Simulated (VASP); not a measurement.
An input for the unnamed code (written as the equivalent of a VASP run, and not itself run):

Unnamed-code input:
```yaml
crystal:
  lattice:
    - [0.0000000, 3.2811900, 3.2811900]
    - [3.2811900, 0.0000000, 3.2811900]
    - [3.2811900, 3.2811900, 0.0000000]
  atoms:
    - { symbol: La, position: [0.0000000, 0.0000000, 0.0000000] }
    - { symbol: Sb, position: [0.5000000, 0.5000000, 0.5000000] }
kpoints:
  mp_grid: { grid: [7, 7, 7] }
hamiltonian:
  xc: pbe
  pseudopotentials: { kind: paw }
scf:
  occupations: { method: methfessel_paxton, width: 0.1 }
  max_iter: 100
relax:
  max_steps: 40
  f_tol: 0.01
  cell: {}
output: { forces: true, stress: true, eigenvalues: true }
```

### Question
Write the VASP files for the same calculation (PBE).

### Answer
One answer among several that fit: 
### INCAR
```
! general
SYSTEM =LaSb
PREC   =Accurate
ENCUT  =400
LREAL  =F
LASPH  =T   ! aspherical one-centre terms

! electronic loop
EDIFF  =1E-6
NELM   =100
ALGO   =Normal
LMAXMIX=6

! smearing
ISMEAR =1
SIGMA  =0.1   ! width (eV)

! functional
GGA    =PE

! ions
IBRION =2
NSW    =40
ISIF   =3
EDIFFG =-0.01   ! ionic stop

! output
LWAVE  =F
LCHARG =F
```

**POSCAR**
```
LaSb
1.0
  0.0000000000   3.2811900000   3.2811900000
  3.2811900000   0.0000000000   3.2811900000
  3.2811900000   3.2811900000   0.0000000000
La Sb
1 1
Cart
  0.0000000000   0.0000000000   0.0000000000
  3.2811900000   3.2811900000   3.2811900000
```

File KPOINTS:
```
Automatic mesh
0
Gamma
7 7 7
0 0 0
```

POTCAR, in this order: La Sb (PBE.64 set). Program: vasp_std.

What does not carry over: each code has its own PAW files, so the cut-off isn't converted (ENCUT is set for VASP's; basis.ecutwfc is left out, and the unnamed code then takes the one that its files recommend); the unnamed code stops its SCF on the density residual and VASP on the energy change (EDIFF).

The structure comes from a computed database's LaSb entry (Fm-3m); how it stands against other phases isn't given here. This run relaxes it. Symmetry was kept, so distortions that lower it aren't found.
